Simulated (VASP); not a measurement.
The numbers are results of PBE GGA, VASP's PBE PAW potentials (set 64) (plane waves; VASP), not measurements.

VASP input:

**POSCAR**
```
Zr
1
    1.6473000000    -2.8532070000     0.0000000000
    1.6473000000     2.8532070000     0.0000000000
    0.0000000000     0.0000000000     5.2530000000
Zr
2
Direct
  0.3609941678   0.7118523082   0.2500000000
  0.6666670000   0.3333330000   0.7500000000
```

### INCAR
```
SYSTEM = Zr
ISMEAR = 1   ! Methfessel-Paxton
ISIF = 2   ! forces and stress, cell fixed
LCHARG = F
LMAXMIX = 4   ! l cut-off of mixed one-centre charges
ENCUT = 400   ! plane-wave cut-off (eV)
LREAL = F   ! projection in real space or not
NSW = 40
IBRION = 2
NELM = 100
EDIFFG = -0.01   ! ionic stop
ALGO = Normal   ! blocked Davidson
EDIFF = 1E-6   ! SCF stop (eV)
GGA = PE   ! PBE
LASPH = T   ! aspherical one-centre terms
SIGMA = 0.1   ! width (eV)
LWAVE = F
PREC = Accurate
```

**KPOINTS**
```
Automatic mesh
0
Gamma
10 10 5
0 0 0
```

POTCAR, in this order: Zr_sv (PBE.64 set). Program: vasp_std.

Output of the run:

### OSZICAR
```
       N       E                     dE             d eps       ncg     rms          rms(c)
DAV:   1     0.179192479944E+03    0.17919E+03   -0.12037E+04  5024   0.122E+03
DAV:   2    -0.509197079968E+01   -0.18428E+03   -0.18283E+03  6296   0.369E+02
DAV:   3    -0.175966857960E+02   -0.12505E+02   -0.12416E+02  9600   0.676E+01
DAV:   4    -0.177817824783E+02   -0.18510E+00   -0.18509E+00  5544   0.974E+00
DAV:   5    -0.177862311477E+02   -0.44487E-02   -0.44486E-02  7880   0.106E+00    0.129E+01
DAV:   6    -0.171208687156E+02    0.66536E+00   -0.10810E+00  5240   0.888E+00    0.486E+00
DAV:   7    -0.169890196279E+02    0.13185E+00   -0.66663E-01  7272   0.605E+00    0.114E+00
DAV:   8    -0.169936664178E+02   -0.46468E-02   -0.38211E-02  6744   0.160E+00    0.306E-01
DAV:   9    -0.169938893778E+02   -0.22296E-03   -0.24980E-03  5976   0.511E-01    0.375E-02
DAV:  10    -0.169938404563E+02    0.48922E-04   -0.69504E-05  7472   0.524E-02    0.241E-02
DAV:  11    -0.169938397431E+02    0.71320E-06   -0.11895E-05  5904   0.422E-02    0.387E-03
DAV:  12    -0.169938398430E+02   -0.99949E-07   -0.30614E-07  4168   0.472E-03
   1 F= -.16993840E+02 E0= -.16994286E+02  d E =-.169938E+02
       N       E                     dE             d eps       ncg     rms          rms(c)
DAV:   1    -0.169955392456E+02   -0.16995E-02   -0.71609E-01  4992   0.900E+00    0.861E-02
DAV:   2    -0.169969029552E+02   -0.13637E-02   -0.14774E-02  6832   0.122E+00    0.510E-02
DAV:   3    -0.169968946805E+02    0.82747E-05   -0.99696E-05  6848   0.842E-02    0.317E-02
DAV:   4    -0.169968870535E+02    0.76270E-05   -0.27174E-05  7680   0.525E-02    0.527E-03
DAV:   5    -0.169968871767E+02   -0.12314E-06   -0.35867E-06  5376   0.137E-02
   2 F= -.16996887E+02 E0= -.16997456E+02  d E =-.304733E-02
       N       E                     dE             d eps       ncg     rms          rms(c)
DAV:   1    -0.169908535897E+02    0.60335E-02   -0.64414E+00  4992   0.270E+01    0.260E-01
DAV:   2    -0.170035578359E+02   -0.12704E-01   -0.13729E-01  6816   0.369E+00    0.153E-01
DAV:   3    -0.170035053733E+02    0.52463E-04   -0.10158E-03  7272   0.263E-01    0.968E-02
DAV:   4    -0.170034337933E+02    0.71580E-04   -0.20849E-04  7080   0.152E-01    0.161E-02
DAV:   5    -0.170034370175E+02   -0.32242E-05   -0.39072E-05  6256   0.375E-02    0.101E-02
DAV:   6    -0.170034367834E+02    0.23409E-06   -0.20306E-06  5712   0.161E-02
   3 F= -.17003437E+02 E0= -.17004165E+02  d E =-.959694E-02
       N       E                     dE             d eps       ncg     rms          rms(c)
DAV:   1    -0.169494947682E+02    0.53942E-01   -0.25757E+01  4992   0.540E+01    0.530E-01
DAV:   2    -0.170047644914E+02   -0.55270E-01   -0.59310E-01  6808   0.756E+00    0.304E-01
DAV:   3    -0.170046307961E+02    0.13370E-03   -0.41854E-03  7304   0.555E-01    0.194E-01
DAV:   4    -0.170043515004E+02    0.27930E-03   -0.84168E-04  7088   0.305E-01    0.366E-02
DAV:   5    -0.170043625991E+02   -0.11099E-04   -0.14163E-04  6744   0.754E-02    0.227E-02
DAV:   6    -0.170043613776E+02    0.12214E-05   -0.10967E-05  6648   0.359E-02    0.682E-03
DAV:   7    -0.170043619857E+02   -0.60805E-06   -0.94236E-07  3720   0.122E-02
   4 F= -.17004362E+02 E0= -.17005077E+02  d E =-.105221E-01
       N       E                     dE             d eps       ncg     rms          rms(c)
DAV:   1    -0.169959664105E+02    0.83950E-02   -0.51910E+00  4992   0.243E+01    0.235E-01
DAV:   2    -0.170060800025E+02   -0.10114E-01   -0.10881E-01  6744   0.331E+00    0.135E-01
DAV:   3    -0.170060413474E+02    0.38655E-04   -0.80814E-04  7344   0.235E-01    0.839E-02
DAV:   4    -0.170059904985E+02    0.50849E-04   -0.16631E-04  6960   0.133E-01    0.136E-02
DAV:   5    -0.170059928208E+02   -0.23223E-05   -0.30351E-05  6168   0.328E-02    0.822E-03
DAV:   6    -0.170059927857E+02    0.35026E-07   -0.14836E-06  4520   0.135E-02
   5 F= -.17005993E+02 E0= -.17006731E+02  d E =-.121529E-01
```

OUTCAR:
```
------------------------ aborting loop because EDIFF is reached ----------------------------------------
  FORCE on cell =-STRESS in cart. coord.  units (eV):
  Direction    XX          YY          ZZ          XY          YZ          ZX
  --------------------------------------------------------------------------------------
  Total       -1.4568025     -1.4551777     -1.6249646      0.0012950      0.0000000      0.0000000
  in kB      -47.2680723    -47.2153525    -52.7243351      0.0420171      0.0000000      0.0000000
  external PRESSURE =     -49.0692533 kB  Pullay stress =       0.0000000 kB
  volume of cell :       49.38
      direct lattice vectors                 reciprocal lattice vectors
     1.647300000 -2.853207000  0.000000000     0.303526984 -0.175241404  0.000000000
     1.647300000  2.853207000  0.000000000     0.303526984  0.175241404  0.000000000
     0.000000000  0.000000000  5.253000000     0.000000000  0.000000000  0.190367409
 POSITION                                       TOTAL-FORCE (eV/Angst)
 -----------------------------------------------------------------------------------
      1.70790      0.97568      1.31325        -0.001768      0.001152      0.000000
      1.70670     -0.92568      3.93975         0.001768     -0.001152      0.000000
 -----------------------------------------------------------------------------------
    total drift:                               -0.000001      0.000003     -0.000000
  FREE ENERGIE OF THE ION-ELECTRON SYSTEM (eV)
  ---------------------------------------------------
  free  energy   TOTEN  =       -17.0059927857 eV

  energy  without entropy=      -17.0082077827  energy(sigma->0) =      -17.00673112

 reached required accuracy - stopping structural energy minimisation
```
(Selected blocks of OUTCAR.)

CONTCAR:
```
Zr
   1.00000000000000
     1.6473000000000000   -2.8532069999999998    0.0000000000000000
     1.6473000000000000    2.8532069999999998    0.0000000000000000
     0.0000000000000000    0.0000000000000000    5.2530000000000001
  Zr
     2
Direct
     0.3474150411097539    0.6893732103113941    0.2500000000000000
     0.6802461266902441    0.3558120978886101    0.7500000000000000
```

The compound is Zr in the hcp structure. In the starting cell atoms are displaced from their ideal sites. This run relaxes the ions in a fixed cell. Symmetry was kept, so distortions that lower it aren't found.
